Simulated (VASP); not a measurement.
Level of theory: PBE GGA, VASP's PBE PAW potentials (set 64) (plane waves; VASP 6.6.1).

VASP input:

**INCAR**
```
LCHARG=.FALSE.
ALGO=Normal
LASPH=.TRUE.   ! aspherical one-centre terms
EDIFF=1E-6   ! SCF stop (eV)
NSW=40   ! most ionic steps
SYSTEM=Ba
PREC=Accurate
LWAVE=.FALSE.
NELM=100
PSTRESS=450
IBRION=2   ! conjugate gradients
LMAXMIX=4
EDIFFG=-0.02
LREAL=.FALSE.
ISIF=3   ! ions, shape and volume
GGA=PE
ENCUT=500
SIGMA=0.1   ! width (eV)
ISMEAR=1   ! Methfessel-Paxton
```

File POSCAR:
```
Ba
1
   -1.8703044323     1.8703044323     1.8703044323
    1.8703044323    -1.8703044323     1.8703044323
    1.8703044323     1.8703044323    -1.8703044323
Ba
1
Direct
  0.0000000000   0.0000000000   0.0000000000
```

KPOINTS:
```
Automatic mesh
0
Gamma
14 14 14
0 0 0
```

POTCAR, in this order: Ba_sv (PBE.64 set). Program: vasp_std.

Energy and stress use the plane-wave basis of the starting cell. Unless said otherwise, spin-orbit coupling is left out, though it shifts the bands of the heavy elements here.

Problem. What does the run give for the energy per atom (σ→0), volume per atom, band gap (on the k-mesh)?

Solution. 
```yaml
energy per atom (σ→0): 0.591 eV/atom
band gap (on the k-mesh): none (metal, semimetal or under 0.01 eV)
volume_per_atom: 23.08 Å³/atom
```

### OSZICAR
```
...
       N       E                     dE             d eps       ncg     rms          rms(c)
DAV:   1     0.589986527638E+00    0.18313E-01   -0.13841E-02  1897   0.995E-01    0.172E-01
DAV:   2     0.590356354413E+00    0.36983E-03   -0.67739E-04  1976   0.246E-01    0.626E-02
DAV:   3     0.590457647529E+00    0.10129E-03   -0.46102E-04  2480   0.160E-01    0.231E-02
DAV:   4     0.590451770942E+00   -0.58766E-05   -0.52177E-06  2038   0.210E-02    0.936E-03
DAV:   5     0.590446947310E+00   -0.48236E-05   -0.40003E-06  2558   0.147E-02    0.240E-03
DAV:   6     0.590446522012E+00   -0.42530E-06   -0.79463E-08   943   0.350E-03
   5 F= 0.70722082E+01 E0= 0.70723068E+01  d E =-.170784E+00
```

The compound is Ba in the bcc structure. This run relaxes it under an external pressure of 45 GPa, where bcc is hypothetical: real barium leaves this structure at much lower pressure. Symmetry was kept, so distortions that lower it aren't found.
